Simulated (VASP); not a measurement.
Data:

```
CELL_PARAMETERS angstrom
      0.00000     2.22623     2.22623
      2.22623     0.00000     2.22623
      2.22623     2.22623     0.00000
ATOMIC_POSITIONS crystal
  Nb 0.50000 0.50000 0.50000
  N  0.00000 0.00000 0.00000
```

Calculation: r2SCAN meta-GGA, VASP's PBE PAW potentials (set 64) (plane waves; VASP). Run with 520 eV cut-off, 13×13×13 Γ-centred mesh, first-order Methfessel-Paxton smearing of 0.10 eV, potentials Nb_sv N.

Energy and stress use the plane-wave basis of the starting cell.

Problem. The ions, cell shape and volume are relaxed. Predict the relaxed structure.

Solution. 
```
CELL_PARAMETERS angstrom
      0.00000     2.20535     2.20535
      2.20535     0.00000     2.20535
      2.20535     2.20535     0.00000
ATOMIC_POSITIONS crystal
  Nb 0.50000 0.50000 0.50000
  N  0.00000 0.00000 0.00000
```
Space group Fm-3m (225), at a tolerance of 0.03 Å.

Problem. How do energy and volume change from the first to the last step?

Solution. The energy (σ→0) changes by -8.5 meV/atom and the volume by -2.8 %, in 4 ionic steps.

The structure comes from a computed database's NbN entry (Fm-3m); how it stands against other phases isn't given here. This run relaxes it. Symmetry was kept, so distortions that lower it aren't found. VASP warned that the highest band is occupied, so more bands are needed.
